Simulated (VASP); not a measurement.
# MgCdS2 (P1) in VASP: further runs, part 2 of 2

VASP 6.6.1. The steps go on from the part before.

### Step 3. Single point, r2SCAN

POSCAR

```
MgCdS2
1.0
    7.5660285342      0.0000000000      0.0000000000
    0.0000000000      7.5660285342      0.0000000000
    0.0000000000      0.0000000000      5.3524469486
Mg S Cd
4 8 4
Direct
    0.0381255501      0.0313747165      0.0535082370
    0.0226865388      0.4575837884      0.0140952355
    0.4961888503     -0.0270347910     -0.0185104123
    0.4953594852      0.5251761848     -0.0152887083
    0.0097179121      0.0005997863      0.5506664575
    0.2766723639      0.2678313980      0.0066621865
    0.0009677468      0.4911662682      0.4664713212
    0.2052680601      0.7582234159     -0.0085936396
    0.5369555483     -0.0029148714      0.4410319285
    0.6951633841      0.2814916690     -0.0462076509
    0.4924723695      0.5120755205      0.5323006519
    0.7629692346      0.7445742472     -0.0117361275
    0.2428625522      0.2357974189      0.5025559386
    0.2574851511      0.7471289560      0.4423298396
    0.7603169845      0.2729191399      0.4950313428
    0.7530331103      0.7217558030      0.5105317299
```

INCAR.step1

```
PREC     = Accurate       # precision mode
ENCUT    = 520            # plane-wave cutoff, eV
ISMEAR   = -1             # smearing method
SIGMA    = 0.146          # smearing width, eV
LREAL    = Auto         
LASPH    = True           # aspherical terms in the spheres
NELM     = 80             # most SCF steps
NBANDS   = 66             # bands
GGA      = PE             # functional
ALGO     = Normal         # electronic algorithm
EDIFF    = 1E-4           # SCF threshold, eV
LWAVE    = True           # write WAVECAR
LCHARG   = False          # write CHGCAR
```

INCAR.step2

```
PREC     = Accurate       # precision mode
ENCUT    = 520            # plane-wave cutoff, eV
EDIFF    = 1E-6           # SCF threshold, eV
ISMEAR   = -1             # smearing method
SIGMA    = 0.146          # smearing width, eV
LREAL    = Auto         
LASPH    = True           # aspherical terms in the spheres
NELM     = 80             # most SCF steps
ALGO     = Normal         # electronic algorithm
ISIF     = 2              # what is computed and relaxed
LWAVE    = False          # write WAVECAR
LCHARG   = False          # write CHGCAR
METAGGA  = R2SCAN         # meta-GGA
LMIXTAU  = True         
NBANDS   = 66             # bands
ISTART   = 1
```

KPOINTS

```
Automatic mesh
0
Gamma
  2 2 2
```

Potentials or basis: VASP PAW PBE potentials, release 64 (Mg, S, Cd).

Command:

```console
$ cat potpaw_PBE.64/Mg/POTCAR potpaw_PBE.64/S/POTCAR potpaw_PBE.64/Cd/POTCAR > POTCAR
$ cp INCAR.step1 INCAR
$ mpirun -np 1 vasp_std > vasp.out
$ cp INCAR.step2 INCAR
$ mpirun -np 1 vasp_std > vasp.out
```

OUTCAR:

```text
PREC = Accurate
   ENCUT = 520
   EDIFF = 1E-6
   ISMEAR = -1
   LREAL = Auto
   LASPH = True
   NELM = 80
   ISIF = 2
   METAGGA = R2SCAN
   ISTART = 1

 ion  position               nearest neighbor table
   1  0.038  0.031  0.054-   8 2.45   6 2.55   5 2.68   5 2.71  12 3.03   2 3.23  13 3.25  14 3.42
                             3 3.51  15 3.65  13 3.67
   2  0.023  0.458  0.014-   6 2.40   7 2.44   8 2.66  10 2.83  12 2.93   7 2.95   1 3.23  13 3.53
                            15 3.54   4 3.62  13 3.62  14 3.63  15 3.69
   3  0.496  0.973  0.981-   9 2.49  12 2.66   8 2.74  10 2.78   6 2.78   9 2.91   4 3.39  14 3.50
                             1 3.51  16 3.71
   4  0.495  0.525  0.985-  10 2.39  11 2.42   6 2.56  12 2.62   8 2.82  11 2.93   3 3.39  14 3.47
                            16 3.53   2 3.62
   5  0.010  0.001  0.551-  13 2.52   1 2.68   1 2.71  14 2.74  15 2.81  16 2.88
   6  0.277  0.268  0.007-   2 2.40   1 2.55   4 2.56  13 2.68  13 2.72   3 2.78
   7  0.001  0.491  0.466-   2 2.44  15 2.46  16 2.57  13 2.67  14 2.74   2 2.95
   8  0.205  0.758  0.991-   1 2.45  14 2.45   2 2.66   3 2.74   4 2.82  14 2.97
   9  0.537  0.997  0.441-   3 2.49  16 2.67  15 2.70  14 2.84  13 2.88   3 2.91
  10  0.695  0.281  0.954-   4 2.39  15 2.51   3 2.78   2 2.83  15 2.94
  11  0.492  0.512  0.532-   4 2.42  16 2.53  14 2.56  15 2.72  13 2.82   4 2.93
  12  0.763  0.745  0.988-  16 2.56   4 2.62   3 2.66  16 2.80   2 2.93   1 3.03
  13  0.243  0.236  0.503-   5 2.52   7 2.67   6 2.68   6 2.72  11 2.82   9 2.88   1 3.25   2 3.53
                             2 3.62  15 3.66   1 3.67  14 3.71
  14  0.257  0.747  0.442-   8 2.45  11 2.56   5 2.74   7 2.74   9 2.84   8 2.97   1 3.42   4 3.47
                             3 3.50   2 3.63  13 3.71  16 3.77
  15  0.760  0.273  0.495-   7 2.46  10 2.51   9 2.70  11 2.72   5 2.81  10 2.94  16 3.40   2 3.54
                             1 3.65  13 3.66   2 3.69
  16  0.753  0.722  0.511-  11 2.53  12 2.56   7 2.57   9 2.67  12 2.80   5 2.88  15 3.40   4 3.53
                             3 3.71  14 3.77

  LATTYP: Found a simple tetragonal cell.
 ALAT       =     7.5660285342
 C/A-ratio  =     0.7074315044

  Lattice vectors:

 A1 = (   7.5660285342,   0.0000000000,   0.0000000000)
 A2 = (   0.0000000000,   7.5660285342,   0.0000000000)
 A3 = (   0.0000000000,   0.0000000000,   5.3524469486)

Analysis of symmetry for initial positions (statically):
=====================================================================
 Subroutine PRICEL returns:
 Original cell was already a primitive cell.

 Routine SETGRP: Setting up the symmetry group for a
 simple tetragonal supercell.

 Subroutine GETGRP returns: Found  1 space group operations
 (whereof  1 operations were pure point group operations)
 out of a pool of 16 trial point group operations.

The static configuration has the point symmetry C_1 .

Analysis of symmetry for dynamics (positions and initial velocities):
=====================================================================
 Subroutine PRICEL returns:
 Original cell was already a primitive cell.

 Routine SETGRP: Setting up the symmetry group for a
 simple tetragonal supercell.

 Subroutine GETGRP returns: Found  1 space group operations
 (whereof  1 operations were pure point group operations)
 out of a pool of 16 trial point group operations.

The dynamic configuration has the point symmetry C_1 .

 Subroutine INISYM returns: Found  1 space group operations
[... 88 lines left out ...]
  0.000000  0.500000  0.500000      1.000000
  0.500000  0.500000  0.500000      1.000000
   k-points           NKPTS =      8   k-points in BZ     NKDIM =      8   number of bands    NBANDS=     66
   number of dos      NEDOS =    301   number of ions     NIONS =     16
   total plane-waves  NPLWV = 125440
   dimension x,y,z NGX =    56 NGY =   56 NGZ =   40
   dimension x,y,z NGXF=   112 NGYF=  112 NGZF=   80
   ions per type =               4   8   4
   NGX,Y,Z   is equivalent  to a cutoff of  12.30, 12.30, 12.42 a.u.
   NGXF,Y,Z  is equivalent  to a cutoff of  24.61, 24.61, 24.85 a.u.
 SYSTEM =  unknown system
   PREC   = accura    normal or accurate (medium, high low for compatibility)
   ISTART =      1    job   : 0-new  1-cont  2-samecut
   ICHARG =      0    charge: 1-file 2-atom 10-const
   ISPIN  =      1    spin polarized calculation?
   LNONCOLLINEAR =      F non collinear calculations
   LSORBIT =      F    spin-orbit coupling
   LASPH  =      T    aspherical Exc in radial PAW
   ENCUT  =  520.0 eV  38.22 Ry    6.18 a.u.  14.07 14.07  9.95*2*pi/ulx,y,z
   NELM   =     80;   NELMIN=  2; NELMDL=  0     # of ELM steps
   EDIFF  = 0.1E-05   stopping-criterion for ELM
   LREAL  =      T    real-space projection
   EDIFFG = 0.1E-04   stopping-criterion for IOM
   NSW    =      0    number of steps for IOM
   IBRION =     -1    ionic relax: 0-MD 1-quasi-New 2-CG
   NFREE  =      0    steps in history (QN), initial steepest desc. (CG)
   ISIF   =      2    stress and relaxation
   ISYM   =      2    0-nonsym 1-usesym 2-fastsym
   POTIM  = 0.5000    time-step for ionic-motion
   TEBEG  =    0.0;   TEEND  =   0.0 temperature during run
   PSTRESS=    0.0 pullay stress
   NELECT =     104.0000    total number of electrons
   NUPDOWN=      -1.0000    fix difference up-down
   EMIN   =  10.00;   EMAX   =-10.00  energy-range for DOS
   EFERMI =   0.00;   METHOD = LEGACY
   ISMEAR =    -1;   SIGMA  =   0.15  broadening in eV -4-tet -1-fermi 0-gaus
   EFERMI_NEDOS =   21; number of points for ismear=-14 and -15
   IALGO  =     38    algorithm
   IMIX   =      4    mixing-type and parameters
     AMIX     =   0.40;   BMIX     =  1.00
     AMIX_MAG =   1.60;   BMIX_MAG =  1.00
  volume/ion in A,a.u.               =      19.15       129.23
  Fermi-wavevector in a.u.,A,eV,Ry     =   1.141975  2.158019 17.743444  1.304106
  Thomas-Fermi vector in A             =   2.278674
   LORBIT       =      0    0 simple, 1 ext, 2 COOP (PROOUT), +10 PAW based schemes
   METAGGA = R2SCAN    functional components
   LHFCALC =     F    Hartree Fock is set to
   AEXX    =    0.0000 exact exchange contribution
   IVDW    =     0    specifies the selected vdW correction
   LEPSILON=     F    determine dielectric tensor
   LRPA    =     F    only Hartree local field effects (RPA)
 non-spin polarized calculation
  energy-cutoff  :      520.00
  volume of cell :      306.40
 maximum number of plane-waves:      8340
   NGX = 29   NGY = 29   NGZ = 19

 number of electron     103.9999999 magnetization

 Free energy of the ion-electron system (eV)
  ---------------------------------------------------
  ext. energy  EPLUGINS =         0.00000000
  ---------------------------------------------------
  free energy    TOTEN  =      -176.98434664 eV

  energy without entropy =     -176.95987196  energy(sigma->0) =     -176.97210930

 E-fermi :   4.1031     XC(G=0): -10.5040

 val. band max:        3.5567453540   @ k =   0.5000   0.5000   0.5000
 cond. band min:       4.4911133004   @ k =   0.0000   0.0000   0.0000
 fundamental gap:      0.9343679464
 Fermi energy:         4.1031347850

 k-point     1 :       0.0000    0.0000    0.0000
  band No.  band energies     occupation
      1     -10.3884      2.00000
      2      -9.5901      2.00000
      3      -9.4607      2.00000
      4      -9.3420      2.00000
      5      -9.0474      2.00000
      6      -8.8557      2.00000
[... 525 lines left out ...]
     63       9.5951      0.00000
     64       9.7153      0.00000
 [bands above 64 left out]

------------------------ aborting loop because EDIFF is reached ----------------------------------------

  FORCE on cell =-STRESS in cart. coord.  units (eV):
  Direction    XX          YY          ZZ          XY          YZ          ZX
  --------------------------------------------------------------------------------------
  -------------------------------------------------------------------------------------
  Total        5.0335239      6.3249456      5.3591766     -1.1366119     -0.9897514     -0.0175687
  in kB       26.3205157     33.0734161     28.0233681     -5.9433932     -5.1754532     -0.0918673
  external PRESSURE =      29.1390999 kB  Pullay stress =       0.0000000 kB

 VOLUME and BASIS-vectors are now :
 -----------------------------------------------------------------------------
  energy-cutoff  :      520.00
  volume of cell :      306.40
      direct lattice vectors                 reciprocal lattice vectors
     7.566028534  0.000000000  0.000000000     0.132169737  0.000000000  0.000000000
     0.000000000  7.566028534  0.000000000     0.000000000  0.132169737  0.000000000
     0.000000000  0.000000000  5.352446949     0.000000000  0.000000000  0.186830437

 POSITION                                       TOTAL-FORCE (eV/Angst)
 -----------------------------------------------------------------------------------
      0.28846      0.23738      0.28640        -0.905705     -0.534039     -0.332245
      0.17165      3.46209      0.07544        -1.151898      1.075579     -0.618500
      3.75418      7.36148      5.25337         0.699146      0.321720     -0.276557
      3.74790      3.97350      5.27061         0.159003      0.470734      0.537082
      0.07353      0.00454      2.94741         0.050879      0.098656     -0.791690
      2.09331      2.02642      0.03566        -0.828717     -0.856043     -0.036027
[... 8 lines left out ...]
      5.75258      2.06491      2.64963        -0.736465     -1.101985     -0.544793
      5.69747      5.46083      2.73259         0.206617      0.921972     -0.349105
 -----------------------------------------------------------------------------------
    total drift:                                0.002825      0.002725      0.007871

  FREE ENERGIE OF THE ION-ELECTRON SYSTEM (eV)
  ---------------------------------------------------
  free  energy   TOTEN  =      -176.9843466440 eV

  energy  without entropy=     -176.9598719555  energy(sigma->0) =     -176.97210930
```

It took 18 min on 1 thread of Intel Xeon 8259CL, shared host; peak memory 0.42 GiB.

Results:

| Item | Value |
| --- | --- |
| Free energy | -176.9843 eV |
| Pressure | 2.9 GPa |
| Largest force | 2.626 eV/Å |
| Band gap on the k mesh | 0.93 eV (least direct gap 1.25 eV) |

Forces on the atoms (eV/Å):
```
Mg  -0.906 -0.534 -0.332
Mg  -1.152  1.076 -0.619
Mg   0.699  0.322 -0.277
Mg   0.159  0.471  0.537
S    0.051  0.099 -0.792
S   -0.829 -0.856 -0.036
S    0.645  0.150  0.458
S    1.349 -0.151 -0.820
S   -0.822  0.122  0.769
S    1.950 -1.179  1.306
S   -1.059 -0.204 -1.112
S   -0.660  0.389  0.521
Cd   1.008  0.162  0.183
Cd   0.095  0.315  1.107
Cd  -0.736 -1.102 -0.545
Cd   0.207  0.922 -0.349
```

Levels at points of the mesh, in eV from the valence-band top:
| k point | band 49 | band 50 | band 51 | band 52 | band 53 | band 54 | band 55 | band 56 |
| --- | --- | --- | --- | --- | --- | --- | --- | --- |
| (0.00, 0.00, 0.00) | -0.73 | -0.63 | -0.38 | -0.31 | 0.93 | 1.37 | 2.47 | 2.76 |
| (0.50, 0.00, 0.00) | -1.42 | -1.08 | -0.77 | -0.28 | 2.45 | 2.78 | 2.86 | 3.06 |
| (0.00, 0.50, 0.00) | -1.32 | -1.27 | -0.56 | -0.49 | 2.40 | 2.59 | 2.85 | 3.05 |
| (0.50, 0.50, 0.00) | -1.51 | -1.33 | -1.28 | -1.17 | 3.32 | 3.52 | 3.72 | 3.88 |
| (0.00, 0.00, 0.50) | -0.40 | -0.39 | -0.23 | -0.14 | 3.38 | 3.56 | 3.74 | 3.84 |
| (0.50, 0.00, 0.50) | -0.89 | -0.75 | -0.63 | -0.55 | 3.84 | 4.07 | 4.23 | 4.32 |
| (0.00, 0.50, 0.50) | -1.00 | -0.86 | -0.52 | -0.39 | 3.61 | 3.82 | 4.14 | 4.20 |
| (0.50, 0.50, 0.50) | -0.55 | -0.43 | -0.08 | 0.00 | 3.84 | 4.30 | 4.51 | 4.77 |

Caveat: the k points lie up to 0.59 Å⁻¹ apart; the atoms stand as in a frame of molecular dynamics; the PAW data sets were made with another functional, which shifts forces and pressure a little.
